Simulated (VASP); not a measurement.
# Si23O48 (a cell with a defect) in VASP: notebook, part 3 of 3

VASP 6.6.1.

**4. Single point, PBEsol**

File INCAR:

```
  ALGO = Normal
  EDIFF = 1E-6
  ENCUT = 520
  GGA = PS
  GGA_COMPAT = False
  ISIF = 2
  ISMEAR = -1
  ISYM = -1
  LASPH = True
  LCHARG = False
  LREAL = Auto
  LWAVE = False
  NBANDS = 231
  NELECT = 384.0
  NELM = 120
  PREC = Accurate
  SIGMA = 0.05
```

File KPOINTS:

```
explicit points
1
Reciprocal
  0.25000000   0.25000000   0.25000000 1
```

File POSCAR:

```
Si23O48
1.0
    9.9016390000      0.0000000000      0.0000000000
   -4.9508190000      8.5750710000      0.0000000000
    0.0000000000      0.0000000000     10.8858800000
Si O
23 48
Direct
    0.2479690000      0.0165410000      0.1857680000
    0.2128530000      0.0233610000      0.6761640000
    0.2233810000      0.4918180000      0.1699780000
    0.2429740000      0.5302710000      0.6489010000
    0.7260220000      0.9887210000      0.1747850000
    0.7392980000      0.9965680000      0.6686360000
    0.7391450000      0.4889450000      0.1629970000
    0.7373220000      0.4725270000      0.6499220000
    0.0237890000      0.2129620000      0.3245860000
    0.0166250000      0.2477420000      0.8149030000
    0.9969940000      0.7391130000      0.3320470000
    0.9885460000      0.7256430000      0.8259780000
    0.5306630000      0.2429820000      0.3517210000
    0.4918120000      0.2229790000      0.8307880000
    0.4729860000      0.7374300000      0.3508080000
    0.4888670000      0.7387990000      0.8375560000
    0.2767510000      0.2765870000      0.0003380000
    0.2551050000      0.7650130000      0.0081260000
    0.2540110000      0.7917490000      0.5155190000
    0.7651900000      0.2550480000      0.9924930000
    0.7919750000      0.2537450000      0.4852270000
    0.7482720000      0.7482540000      0.0003480000
    0.7422340000      0.7419210000      0.5004110000
    0.2277100000      0.1340800000      0.0941640000
    0.1764750000      0.1579530000      0.6663060000
    0.1869800000      0.6135790000      0.0969880000
    0.2030700000      0.6768080000      0.6342680000
    0.7165440000      0.1253520000      0.0996040000
    0.7120450000      0.1208760000      0.5934260000
    0.6966100000      0.6128840000      0.1024470000
    0.7037280000      0.6060540000      0.5982160000
    0.3840750000      0.0837860000      0.2874480000
    0.3512180000      0.0588940000      0.7828780000
    0.3416180000      0.5866650000      0.2794720000
    0.3574420000      0.5837780000      0.7738470000
    0.8590950000      0.0581260000      0.2766260000
    0.8778880000      0.0787540000      0.7677760000
    0.8822850000      0.5786640000      0.2592510000
    0.8648690000      0.5604600000      0.7637820000
    0.5211310000      0.3177020000      0.4737880000
    0.4336920000      0.3112060000      0.9267210000
    0.4158230000      0.8254450000      0.4464210000
    0.4184230000      0.7976890000      0.9464350000
    0.9560250000      0.2698070000      0.4427840000
    0.9193790000      0.2948460000      0.9155870000
    0.8975920000      0.7802120000      0.4257500000
    0.9038730000      0.7758040000      0.9318130000
    0.1585020000      0.1767620000      0.3344290000
    0.1343130000      0.2276540000      0.9064650000
    0.1213930000      0.7118720000      0.4071210000
    0.1251670000      0.7161600000      0.9011940000
    0.6771120000      0.2029410000      0.3664220000
    0.6136390000      0.1865940000      0.9037060000
    0.6065200000      0.7038680000      0.4025510000
    0.6128560000      0.6964500000      0.8982870000
    0.0592410000      0.3513580000      0.2179430000
    0.0837460000      0.3836870000      0.7131050000
    0.0790170000      0.8779560000      0.2330920000
    0.0580880000      0.8585960000      0.7240590000
    0.5842390000      0.3575430000      0.2268350000
    0.5865680000      0.3410550000      0.7211890000
    0.5608610000      0.8651050000      0.2370520000
    0.5786250000      0.8817390000      0.7411210000
    0.3113940000      0.4334730000      0.0740650000
    0.3177010000      0.5207230000      0.5268540000
    0.2948880000      0.9191700000      0.0850800000
    0.2698860000      0.9557410000      0.5579760000
    0.7977960000      0.4184410000      0.0539940000
    0.8255860000      0.4154470000      0.5544800000
    0.7759300000      0.9039020000      0.0688740000
    0.7809220000      0.8973660000      0.5751290000
```

Potentials or basis: VASP PAW PBE potentials, release 64 (Si, O).

Launch:

```
> cat potpaw_PBE.64/Si/POTCAR potpaw_PBE.64/O/POTCAR > POTCAR
> mpirun -np 1 vasp_std > vasp.out
```

OUTCAR:

```text
EDIFF = 1E-6
   ENCUT = 520
   GGA = PS
   ISIF = 2
   ISMEAR = -1
   ISYM = -1
   LASPH = True
   LREAL = Auto
   NELECT = 384.0
   NELM = 120
   PREC = Accurate

 ion  position               nearest neighbor table
   1  0.248  0.017  0.186-  32 1.61  24 1.62  58 1.63  66 1.67  11 3.07  13 3.14
   2  0.213  0.023  0.676-  25 1.55  59 1.67  67 1.67  33 1.69  14 2.98  19 3.07  12 3.12
   3  0.223  0.492  0.170-  34 1.60  56 1.61  26 1.63  64 1.64   9 2.98  17 3.06  18 3.11  15 3.14

[... 542 lines left out ...]
  Total       33.6896518     32.9358305     29.8461762     -0.6848132     -2.3677948      3.9686140
  in kB       58.3981043     57.0914200     51.7357710     -1.1870647     -4.1043680      6.8792499
  external PRESSURE =      55.7417651 kB  Pullay stress =       0.0000000 kB

 VOLUME and BASIS-vectors are now :
 -----------------------------------------------------------------------------
  energy-cutoff  :      520.00
  volume of cell :      924.29
      direct lattice vectors                 reciprocal lattice vectors
     9.901639000  0.000000000  0.000000000     0.100993381  0.058308549  0.000000000
    -4.950819000  8.575071000  0.000000000     0.000000000  0.116617110  0.000000000
     0.000000000  0.000000000 10.885880000     0.000000000  0.000000000  0.091862119

 POSITION                                       TOTAL-FORCE (eV/Angst)
 -----------------------------------------------------------------------------------
      2.37341      0.14184      2.02225        -0.033701      0.015417     -0.010891
      1.99194      0.20032      7.36064         0.088468     -0.104358     -0.014045
     -0.22306      4.21737      1.85036         0.019760      0.026620      0.000362
     -0.21943      4.54711      7.06386        -0.088114     -0.057837      0.168968
      2.29383      8.47835      1.90269        -0.030713     -0.007794     -0.038579
      2.38643      8.54564      7.27869        -0.008901     -0.021183     -0.000687
[... 63 lines left out ...]
      3.20792      7.75102      0.74975        -0.008052      0.026178      0.012426
      3.28971      7.69498      6.26079        -0.004265      0.005180      0.000591
 -----------------------------------------------------------------------------------
    total drift:                                0.003429      0.019538     -0.020201

  FREE ENERGIE OF THE ION-ELECTRON SYSTEM (eV)
  ---------------------------------------------------
  free  energy   TOTEN  =      -560.5630982393 eV

  energy  without entropy=     -560.5630982392  energy(sigma->0) =     -560.56309824
```

OSZICAR:

```text
N       E                     dE             d eps       ncg     rms          rms(c)
DAV:   1     0.261513309013E+04    0.26151E+04   -0.20356E+05   462   0.155E+03
DAV:   2    -0.413202886549E+03   -0.30283E+04   -0.29701E+04   549   0.353E+02
DAV:   3    -0.631979000056E+03   -0.21878E+03   -0.21776E+03   540   0.103E+02
[... 11 lines left out ...]
DAV:  15    -0.560563106286E+03    0.48360E-04   -0.16600E-04   548   0.421E-02    0.378E-02
DAV:  16    -0.560563090966E+03    0.15320E-04   -0.90359E-05   588   0.527E-02    0.867E-03
DAV:  17    -0.560563100068E+03   -0.91021E-05   -0.95176E-05   540   0.279E-02    0.152E-02
DAV:  18    -0.560563098419E+03    0.16488E-05   -0.97632E-06   540   0.889E-03    0.981E-03
DAV:  19    -0.560563098239E+03    0.17962E-06   -0.34115E-06   428   0.476E-03
   1 F= -.56056310E+03 E0= -.56056310E+03  d E =-.405843E-10
```

stdout:

```text
POSCAR found type information on POSCAR SiO
 POSCAR found :  2 types and      71 ions
 scaLAPACK will be used
 -----------------------------------------------------------------------------
|                                                                             |
|                                                                             |
|     You enforced a specific xc type in the INCAR file but a different       |
|     I HOPE YOU KNOW WHAT YOU ARE DOING!                                     |
|                                                                             |
 -----------------------------------------------------------------------------

 LDA part: xc-table for (Slater+PW92), standard interpolation
 POSCAR, INCAR and KPOINTS ok, starting setup
 FFT: planning ... GRIDC
 FFT: planning ... GRID_SOFT
 FFT: planning ... GRID
 WAVECAR not read
 entering main loop
 the old and the new charge density differ
 old charge density:   380.00000 new  384.00000
    0.690E+01
```

Wall time 8.8 min (1 thread of Intel Xeon 6975P-C (Granite Rapids), shared host); peak memory 1 GiB.

What came out:

| Quantity | Value |
| --- | --- |
| Free energy | -560.5631 eV |
| Largest force | 0.231 eV/Å |

Forces in eV/Å, atoms in the order of the input:
```
Si  -0.034  0.015 -0.011
Si   0.088 -0.104 -0.014
Si   0.020  0.027  0.000
Si  -0.088 -0.058  0.169
Si  -0.031 -0.008 -0.039
Si  -0.009 -0.021 -0.001
Si   0.020  0.029 -0.018
Si  -0.022  0.002  0.008
Si  -0.129  0.023  0.017
Si   0.030 -0.024  0.014
Si  -0.023 -0.019 -0.005
Si   0.016 -0.031  0.037
Si  -0.004 -0.105 -0.169
Si   0.013  0.037  0.001
Si   0.014 -0.021 -0.010
Si   0.017  0.034  0.018
Si  -0.002  0.001  0.003
Si   0.005  0.008 -0.011
Si   0.020  0.028 -0.049
Si   0.003  0.010  0.011
Si   0.009  0.030  0.047
Si   0.004  0.001  0.002
Si   0.000  0.003 -0.001
O    0.001 -0.008  0.015
O   -0.145  0.168 -0.004
O   -0.019 -0.007  0.009
O   -0.011 -0.032  0.061
O   -0.006  0.000  0.006
O   -0.033  0.029 -0.015
O   -0.008  0.000  0.018
O   -0.003 -0.001  0.016
O    0.048  0.021  0.047
O   -0.034 -0.082 -0.019
O   -0.011 -0.015 -0.002
O   -0.031 -0.064 -0.044
O    0.037  0.021  0.043
O    0.010 -0.010  0.027
O    0.005 -0.009  0.007
O   -0.003 -0.019 -0.009
O   -0.052  0.098  0.202
O    0.028  0.010 -0.004
O   -0.005  0.022  0.029
O    0.018  0.015  0.009
O    0.064  0.006 -0.014
O    0.032  0.003 -0.017
O    0.007  0.002  0.002
O    0.028  0.008 -0.015
O    0.220 -0.043  0.002
O   -0.008 -0.002 -0.015
O    0.040 -0.015  0.014
O    0.002 -0.005 -0.003
O   -0.026 -0.022 -0.061
O    0.003 -0.019 -0.009
O    0.001 -0.004 -0.014
O    0.002 -0.009 -0.018
O   -0.055 -0.070  0.021
O   -0.010  0.052 -0.048
O   -0.011  0.005 -0.022
O   -0.001  0.044 -0.048
O   -0.040 -0.066  0.048
O   -0.012 -0.019  0.002
O   -0.016 -0.011  0.006
O   -0.009 -0.003 -0.003
O    0.001  0.027 -0.004
O    0.111  0.005 -0.200
O   -0.008  0.029  0.014
O   -0.027  0.057  0.013
O    0.002  0.022 -0.009
O    0.020  0.006 -0.027
O   -0.008  0.026  0.012
O   -0.004  0.005  0.001
```

Caveat: the cell carries a net charge on a neutralising background, which shifts energy and pressure; the cell is charged against a uniform background, so pressure and absolute levels hang on convention; the PAW data sets were made with another functional, which shifts forces and pressure a little.
